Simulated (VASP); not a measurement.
Set up this calculation in VASP 6.6.1, as the native input.

- Task: single point
- Functional: LDA
- Potentials or basis: VASP PAW LDA potentials, release 64 (Ce, B, S)
- Cutoff: 520 eV
- k mesh: 6 × 6 × 6
- Occupations: fermi-dirac, width 0.1 eV
- Spin: collinear spin, twin_end start
- Starting moments: [0.61, 0.04, -0.0, -0.0] μB
- Dipole correction: no
- Further INCAR settings: ALGO = Fast; EDIFF = 1e-06; NBANDS = 26

The structure of CeBS2 lies in POSCAR:

```
CeBS2
1.0
    3.8209214700      0.0000000000      0.0000000000
   -1.9104602300      3.3090167600      0.0000000000
    0.0000000000     -2.2060074500      6.4976678700
Ce B S
1 1 2
Direct
    0.5000000000      0.0000000000      0.5000000000
    0.0000000000      0.0000000000      0.0000000000
    0.2414600000      0.4829200000      0.7243800000
    0.7585400000      0.5170800000      0.2756200000
```

The cell was built by a generator and needn't be a form met in nature.

The input as run:

INCAR

```
SYSTEM = CeBS2
ALGO = Fast
EDIFF = 1E-6
ENCUT = 520
GGA = CA
ISIF = 2
ISMEAR = -1
ISPIN = 2
LASPH = .True.
LCHARG = .False.
LMAXMIX = 6
LORBIT = 11
LREAL = .False.
LWAVE = .False.
MAGMOM = 0.61 0.04 0 0
NBANDS = 26
NELM = 150
PREC = Accurate
SIGMA = 0.1
```

KPOINTS

```
k-points
0
Gamma
  6 6 6
  0 0 0
```

Potentials or basis: VASP PAW LDA potentials, release 64 (Ce, B, S).

Command:

```console
$ cat potpaw_LDA.64/Ce/POTCAR potpaw_LDA.64/B/POTCAR potpaw_LDA.64/S/POTCAR > POTCAR
$ mpirun -np 1 vasp_std > vasp.out
```

It gave:

| Quantity | Value |
| --- | --- |
| Pressure | 5.2 GPa |
| Largest force | 1.629 eV/Å |
| Band gap on the k mesh | none (metal or under the smearing width) |
| Net moment | 0.00 μB per cell |
| Valence electrons inside the program's atomic spheres | Ce 9.91; B 1.30; S 3.74 |

Caveat: the magnetic or orbital state may not be the lowest; spin-orbit coupling is left out, which moves the levels of the heavy elements; without U or exact exchange the f levels are misplaced, which can close gaps and shift moments and volumes; forces of over 1 eV/Å show positions far from the minimum, so gaps and moduli don't describe the material at rest.

Run time: 2.7 min on 1 thread of Intel(R) Xeon(R) 6975P-C (Granite Rapids) (shared host), peak memory 0.27 GiB.
